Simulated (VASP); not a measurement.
# Zn2SeS (Cm) in VASP: further runs

Runs on Zn2SeS. Level: PBE. Tasks: single point.

All numbers are computed with VASP 6.6.1; they aren't measurements. Logs are shortened: lines on timing, memory, paths and dates and some standing lists are left out, and cuts for length are marked.

### 1 The cell of the first run

Symmetry: Cm, No. 8, monoclinic system. Conventional cell: a = 12.990 Å, b = 3.917 Å, c = 6.784 Å, α = 90.00°, β = 100.02°, γ = 90.00°. Within 3.2 Å of Zn (site symmetry m) lie 2 S at 2.40 Å and 2 Se at 2.40 Å. Within 3.2 Å of Zn (site symmetry m) lie 3 S at 2.40 Å and 1 Se at 2.40 Å. Within 3.2 Å of Zn (site symmetry m) lie 2 Se at 2.40 Å and 2 S at 2.40 Å. Zn (site symmetry m) has 3 Se at 2.40 Å and 1 S at 2.40 Å within 3.2 Å. Within 3.2 Å of S (site symmetry m) lie 4 Zn at 2.40 Å. S (site symmetry m) has 4 Zn at 2.40 Å within 3.2 Å. Within 3.2 Å of Se (site symmetry m) lie 4 Zn at 2.40 Å. Within 3.2 Å of Se (site symmetry m) lie 4 Zn at 2.40 Å.

### 2 Single point, PBE

The input, INCAR:

```
ALGO     = Normal         # electronic algorithm
EDIFF    = 1E-6           # SCF threshold, eV
ENCUT    = 500            # plane-wave cutoff, eV
GGA      = PE             # functional
GGA_COMPAT= F            
ISIF     = 2              # what is computed and relaxed
ISMEAR   = 0              # smearing method
LASPH    = T              # aspherical terms in the spheres
LCHARG   = F              # write CHGCAR
LREAL    = F              # projectors in reciprocal space
LWAVE    = F              # write WAVECAR
NBANDS   = 46             # bands
NELM     = 120            # most SCF steps
PREC     = Accurate       # precision mode
SIGMA    = 0.1            # smearing width, eV
```

The input, KPOINTS:

```
k-points
0
Gamma
  6 6 4
```

The input, POSCAR:

```
Zn2SeS
1.0
   -2.7695000000      2.7695000000      0.0000000000
   -2.7695000000     -5.5390000000      2.7695000000
    2.7695000000      2.7695000000      5.5390000000
Zn S Se
4 2 2
Direct
    0.0000000000      0.0000000000      0.0000000000
    0.7500000000      0.5000000000      0.2500000000
    0.5000000000      0.0000000000      0.5000000000
    0.2500000000      0.5000000000      0.7500000000
    0.1875000000      0.3750000000      0.0625000000
    0.9375000000      0.8750000000      0.3125000000
    0.6875000000      0.3750000000      0.5625000000
    0.4375000000      0.8750000000      0.8125000000
```

Potentials or basis: VASP PAW PBE potentials, release 64 (Zn, S, Se).

On the command line:

```console
cat potpaw_PBE.64/Zn/POTCAR potpaw_PBE.64/S/POTCAR potpaw_PBE.64/Se/POTCAR > POTCAR
mpirun -np 1 vasp_std > vasp.out
```

OUTCAR:

```text
EDIFF = 1E-6
   ENCUT = 500
   GGA = PE
   ISIF = 2
   ISMEAR = 0
   LASPH = T
   LREAL = F
   NELM = 120
   PREC = Accurate

 ion  position               nearest neighbor table
   1  0.000  0.000  0.000-   5 2.40   6 2.40   8 2.40   8 2.40
   2  0.750  0.500  0.250-   5 2.40   6 2.40   7 2.40   5 2.40
   3  0.500  0.000  0.500-   6 2.40   7 2.40   8 2.40   6 2.40
   4  0.250  0.500  0.750-   5 2.40   7 2.40   8 2.40   7 2.40
   5  0.188  0.375  0.062-   1 2.40   2 2.40   4 2.40   2 2.40
   6  0.938  0.875  0.312-   1 2.40   2 2.40   3 2.40   3 2.40
   7  0.688  0.375  0.562-   2 2.40   3 2.40   4 2.40   4 2.40
   8  0.438  0.875  0.812-   1 2.40   3 2.40   4 2.40   1 2.40

  LATTYP: Found a base centered monoclinic cell.
 ALAT       =    12.9901064468
 B/A-ratio  =     0.3015113446
 C/A-ratio  =     0.5222329679
 COS(beta)  =    -0.1740776560

  Lattice vectors:

 A1 = (  -5.5390000000,  -2.7695000000,   2.7695000000)
 A2 = (  -2.7695000000,  -5.5390000000,   2.7695000000)
 A3 = (   2.7695000000,   2.7695000000,   5.5390000000)

Analysis of symmetry for initial positions (statically):
=====================================================================
 Subroutine PRICEL returns:
 Original cell was already a primitive cell.

 Routine SETGRP: Setting up the symmetry group for a
 base centered monoclinic supercell.

 Subroutine GETGRP returns: Found  2 space group operations
 (whereof  2 operations were pure point group operations)
 out of a pool of  4 trial point group operations.

The static configuration has the point symmetry C_1h.

Analysis of symmetry for dynamics (positions and initial velocities):
=====================================================================
 Subroutine PRICEL returns:
 Original cell was already a primitive cell.

 Routine SETGRP: Setting up the symmetry group for a
 base centered monoclinic supercell.

 Subroutine GETGRP returns: Found  2 space group operations
 (whereof  2 operations were pure point group operations)
 out of a pool of  4 trial point group operations.

The dynamic configuration has the point symmetry C_1h.

 Subroutine INISYM returns: Found  2 space group operations
 (whereof  2 operations are pure point group operations),
 and found     1 'primitive' translations

----------------------------------------------------------------------------------------

                                     Primitive cell

  volume of cell :     169.9394

  direct lattice vectors                    reciprocal lattice vectors
    -2.769500000  2.769500000  0.000000000    -0.225672504  0.135403502  0.045134501
    -2.769500000 -5.539000000  2.769500000    -0.090269002 -0.090269002  0.090269002
     2.769500000  2.769500000  5.539000000     0.045134501  0.045134501  0.135403502

  length of vectors
     3.916664461  6.783861843  6.783861843     0.267019308  0.156350497  0.149694204

  position of ions in fractional coordinates (direct lattice)
     0.000000000  0.000000000  0.000000000
     0.750000000  0.500000000  0.250000000
     0.500000000  0.000000000  0.500000000
     0.250000000  0.500000000  0.750000000
     0.187500000  0.375000000  0.062500000
     0.937500000  0.875000000  0.312500000
     0.687500000  0.375000000  0.562500000
     0.437500000  0.875000000  0.812500000

  ion indices of the primitive-cell ions
   primitive index   ion index
                 1           1
                 2           2
                 3           3
                 4           4
                 5           5
                 6           6
                 7           7
                 8           8

----------------------------------------------------------------------------------------

 KPOINTS: k-points

Automatic generation of k-mesh.
 Grid dimensions read from file:
 generate k-points for:    6    6    4

 Generating k-lattice:

  Cartesian coordinates                     Fractional coordinates (reciprocal lattice)
    -0.037612084  0.022567250  0.007522417     0.166666667  0.000000000 -0.000000000
    -0.015044834 -0.015044834  0.015044834     0.000000000  0.166666667  0.000000000
     0.011283625  0.011283625  0.033850876     0.000000000  0.000000000  0.250000000

  Length of vectors
     0.044503218  0.026058416  0.037423551

  Shift w.r.t. Gamma in fractional coordinates (k-lattice)
     0.000000000  0.000000000  0.000000000

 Subroutine IBZKPT returns following result:
 ===========================================

 Found     47 irreducible k-points:

 Following reciprocal coordinates:
            Coordinates               Weight
  0.000000  0.000000  0.000000      1.000000
  0.166667  0.000000 -0.000000      4.000000
  0.333333  0.000000 -0.000000      4.000000
  0.500000  0.000000 -0.000000      2.000000
  0.000000  0.166667 -0.000000      2.000000
  0.166667  0.166667 -0.000000      4.000000
[... 16 lines left out ...]
  0.500000  0.166667  0.250000      4.000000
 -0.333333  0.166667  0.250000      4.000000
 [... further k-points ...]
   k-points           NKPTS =     47   k-points in BZ     NKDIM =     47   number of bands    NBANDS=     46
   number of dos      NEDOS =    301   number of ions     NIONS =      8
   total plane-waves  NPLWV =  75000
   dimension x,y,z NGX =    30 NGY =   50 NGZ =   50
   dimension x,y,z NGXF=    60 NGYF=  100 NGZF=  100
   ions per type =               4   2   2
   NGX,Y,Z   is equivalent  to a cutoff of  12.73, 12.25, 12.25 a.u.
   NGXF,Y,Z  is equivalent  to a cutoff of  25.47, 24.51, 24.51 a.u.
 SYSTEM =  unknown system
   PREC   = accura    normal or accurate (medium, high low for compatibility)
   ISTART =      0    job   : 0-new  1-cont  2-samecut
   ICHARG =      2    charge: 1-file 2-atom 10-const
   ISPIN  =      1    spin polarized calculation?
   LNONCOLLINEAR =      F non collinear calculations
   LSORBIT =      F    spin-orbit coupling
   LASPH  =      T    aspherical Exc in radial PAW
   ENCUT  =  500.0 eV  36.75 Ry    6.06 a.u.   7.14 12.37 12.37*2*pi/ulx,y,z
   NELM   =    120;   NELMIN=  2; NELMDL= -5     # of ELM steps
   EDIFF  = 0.1E-05   stopping-criterion for ELM
   LREAL  =      F    real-space projection
   EDIFFG = 0.1E-04   stopping-criterion for IOM
   NSW    =      0    number of steps for IOM
   IBRION =     -1    ionic relax: 0-MD 1-quasi-New 2-CG
   NFREE  =      0    steps in history (QN), initial steepest desc. (CG)
   ISIF   =      2    stress and relaxation
   ISYM   =      2    0-nonsym 1-usesym 2-fastsym
   POTIM  = 0.5000    time-step for ionic-motion
   TEBEG  =    0.0;   TEEND  =   0.0 temperature during run
   PSTRESS=    0.0 pullay stress
   NELECT =      72.0000    total number of electrons
   NUPDOWN=      -1.0000    fix difference up-down
   EMIN   =  10.00;   EMAX   =-10.00  energy-range for DOS
   EFERMI =   0.00;   METHOD = LEGACY
   ISMEAR =     0;   SIGMA  =   0.10  broadening in eV -4-tet -1-fermi 0-gaus
   EFERMI_NEDOS =   21; number of points for ismear=-14 and -15
   IALGO  =     38    algorithm
   IMIX   =      4    mixing-type and parameters
     AMIX     =   0.40;   BMIX     =  1.00
     AMIX_MAG =   1.60;   BMIX_MAG =  1.00
  volume/ion in A,a.u.               =      21.24       143.35
  Fermi-wavevector in a.u.,A,eV,Ry     =   1.229573  2.323556 20.569963  1.511850
  Thomas-Fermi vector in A             =   2.364455
   LORBIT       =      0    0 simple, 1 ext, 2 COOP (PROOUT), +10 PAW based schemes
   GGA     = PE    functional components
   LHFCALC =     F    Hartree Fock is set to
   AEXX    =    0.0000 exact exchange contribution
   IVDW    =     0    specifies the selected vdW correction
   LEPSILON=     F    determine dielectric tensor
   LRPA    =     F    only Hartree local field effects (RPA)
 non-spin polarized calculation
 Gauss-broadening in eV      SIGMA  =   0.10
  energy-cutoff  :      500.00
  volume of cell :      169.94
 maximum number of plane-waves:      4333
 NGX is ok and might be reduce to    30
   NGX = 15   NGY = 25   NGZ = 25

 number of electron      72.0000045 magnetization

 Free energy of the ion-electron system (eV)
  ---------------------------------------------------
  ext. energy  EPLUGINS =         0.00000000
  ---------------------------------------------------
  free energy    TOTEN  =       -25.54292868 eV

  energy without entropy =      -25.54292868  energy(sigma->0) =      -25.54292868

 E-fermi :   2.2954     XC(G=0):  -9.4647

 val. band max:        1.8452955607   @ k =   0.0000   0.0000   0.0000
 cond. band min:       3.5214652039   @ k =   0.0000   0.0000   0.0000
 fundamental gap:      1.6761696432
 Fermi energy:         2.2953686358

 k-point     1 :       0.0000    0.0000    0.0000
  band No.  band energies     occupation
      1     -11.4291      2.00000
      2     -10.6972      2.00000
      3     -10.2813      2.00000
      4     -10.1573      2.00000
      5      -4.6615      2.00000
      6      -4.6411      2.00000
[... 38 lines left out ...]
     45       7.9434      0.00000
     46       8.4958      0.00000

 k-point     2 :       0.1667    0.0000   -0.0000
  band No.  band energies     occupation
      1     -11.2940      2.00000
      2     -10.6475      2.00000
      3     -10.2416      2.00000
      4     -10.1133      2.00000
      5      -4.6430      2.00000
      6      -4.6261      2.00000
[... 38 lines left out ...]
     45       8.2978      0.00000
     46       8.4924      0.00000

 k-point     3 :       0.3333    0.0000   -0.0000
  band No.  band energies     occupation
      1     -10.9621      2.00000
      2     -10.5543      2.00000
      3     -10.1703      2.00000
      4     -10.0463      2.00000
      5      -4.6084      2.00000
      6      -4.5725      2.00000
[... 1018 lines left out ...]
     45       8.8862      0.00000
     46       9.1404      0.00000

 k-point    24 :      -0.3333    0.1667    0.2500
  band No.  band energies     occupation
      1     -10.9498      2.00000
      2     -10.5601      2.00000
      3     -10.2109      2.00000
      4     -10.0089      2.00000
      5      -4.5930      2.00000
      6      -4.5698      2.00000
[... 38 lines left out ...]
     45       8.9229      0.00000
     46       8.9872      0.00000

 [... further k-points ...]

------------------------ aborting loop because EDIFF is reached ----------------------------------------

  FORCE on cell =-STRESS in cart. coord.  units (eV):
  Direction    XX          YY          ZZ          XY          YZ          ZX
  --------------------------------------------------------------------------------------
  -------------------------------------------------------------------------------------
  Total        2.3962357      2.3962357      2.3170508     -0.0442397     -0.0169767     -0.0169767
  in kB       22.5915496     22.5915496     21.8449997     -0.4170893     -0.1600548     -0.1600551
  external PRESSURE =      22.3426996 kB  Pullay stress =       0.0000000 kB

 VOLUME and BASIS-vectors are now :
 -----------------------------------------------------------------------------
  energy-cutoff  :      500.00
  volume of cell :      169.94
      direct lattice vectors                 reciprocal lattice vectors
    -2.769500000  2.769500000  0.000000000    -0.225672504  0.135403502  0.045134501
    -2.769500000 -5.539000000  2.769500000    -0.090269002 -0.090269002  0.090269002
     2.769500000  2.769500000  5.539000000     0.045134501  0.045134501  0.135403502

 POSITION                                       TOTAL-FORCE (eV/Angst)
 -----------------------------------------------------------------------------------
      0.00000      0.00000      0.00000         0.002828      0.002828      0.761235
     -2.76950     -0.00000      2.76950        -0.385504     -0.385504     -0.378091
      0.00000      2.76950      2.76950        -0.004071     -0.004071     -0.762960
      0.00000      0.00000      5.53900         0.385954      0.385954      0.381976
     -1.38475     -1.38475      1.38475        -0.009081     -0.009081      0.044607
     -4.15425     -1.38475      4.15425        -0.007780     -0.007780     -0.062076
     -1.38475      1.38475      4.15425         0.007488      0.007488     -0.056895
     -1.38475     -1.38475      6.92375         0.010166      0.010166      0.072204
 -----------------------------------------------------------------------------------
    total drift:                               -0.000663     -0.000634      0.000339

  FREE ENERGIE OF THE ION-ELECTRON SYSTEM (eV)
  ---------------------------------------------------
  free  energy   TOTEN  =       -25.5429286836 eV

  energy  without entropy=      -25.5429286836  energy(sigma->0) =      -25.54292868
```

Wall time 8.4 min (1 thread of Oxide Virtual Turin-like, shared host); peak memory 0.4 GiB.

What came out:

| Quantity | Value |
| --- | --- |
| Free energy | -25.5429 eV |
| Pressure | 2.2 GPa |
| Largest force | 0.763 eV/Å |
| Band gap on the k mesh | 1.68 eV |

Forces on the atoms (eV/Å):
```
Zn   0.003  0.003  0.761
Zn  -0.386 -0.386 -0.378
Zn  -0.004 -0.004 -0.763
Zn   0.386  0.386  0.382
S   -0.009 -0.009  0.045
S   -0.008 -0.008 -0.062
Se   0.007  0.007 -0.057
Se   0.010  0.010  0.072
```

### 3 Single point, PBE

This run uses another cell than the first one, of 21.80 Å³/atom.

The input, INCAR:

```
ALGO = Normal ; EDIFF = 1E-6
ENCUT = 500 ; GGA = PE
GGA_COMPAT = F ; ISIF = 2
ISMEAR = 0 ; LASPH = T
LCHARG = F ; LREAL = F
LWAVE = F ; NBANDS = 46
NELM = 120 ; PREC = Accurate
SIGMA = 0.1
```

KPOINTS is that of step 2.

The input, POSCAR:

```
Zn2SeS
1.0
   -2.7937470759      2.7937470759      0.0000000000
   -2.7926078655     -5.5863549414      2.7916435690
    2.7941353636      2.7941353636      5.5867304220
Zn S Se
4 2 2
Direct
    0.0059029443      0.0118058886      0.0117762623
    0.7532001554      0.5064003109      0.2409536116
    0.4941154543     -0.0117690913      0.4879086444
    0.2468140745      0.4936281489      0.7596245621
    0.1895229009      0.3790458019      0.0674405696
    0.9364882660      0.8729765320      0.3088249096
    0.6855655405      0.3711310811      0.5579229187
    0.4383906639      0.8767813279      0.8155485217
```

Potentials or basis: VASP PAW PBE potentials, release 64 (Zn, S, Se).

On the command line:

```console
cat potpaw_PBE.64/Zn/POTCAR potpaw_PBE.64/S/POTCAR potpaw_PBE.64/Se/POTCAR > POTCAR
mpirun -np 1 vasp_std > vasp.out
```

It took 10 min on 1 thread of Oxide Virtual Turin-like, shared host; peak memory 0.4 GiB.

It converged, with:

```
Free energy            : -25.7054 eV
Pressure               : 0.2 GPa
Largest force          : 0.019 eV/Å
Band gap on the k mesh : 1.48 eV
```

Forces on the atoms (eV/Å):
```
Zn  -0.004 -0.004 -0.005
Zn  -0.004 -0.004  0.003
Zn   0.005  0.005  0.008
Zn   0.011  0.011 -0.002
S    0.003  0.003 -0.006
S    0.006  0.006  0.001
Se  -0.004 -0.004  0.002
Se  -0.013 -0.013 -0.002
```

Levels at points of the mesh, in eV from the valence-band top:
| k point | band 34 | band 35 | band 36 | band 37 | band 38 | band 39 |
| --- | --- | --- | --- | --- | --- | --- |
| (0.00, 0.00, 0.00) | -0.09 | -0.08 | 0.00 | 1.48 | 2.75 | 3.94 |
| (0.50, 0.00, 0.00) | -1.93 | -1.47 | -1.08 | 4.33 | 4.40 | 4.47 |
| (0.00, 0.50, 0.00) | -0.52 | -0.46 | -0.30 | 2.73 | 2.88 | 2.98 |
| (0.00, 0.00, 0.50) | -0.83 | -0.61 | -0.53 | 3.45 | 3.54 | 3.97 |
| (0.50, 0.00, 0.50) | -1.55 | -0.90 | -0.85 | 2.78 | 3.14 | 3.66 |
| (0.00, 0.50, 0.50) | -1.33 | -0.73 | -0.27 | 3.54 | 3.59 | 3.89 |
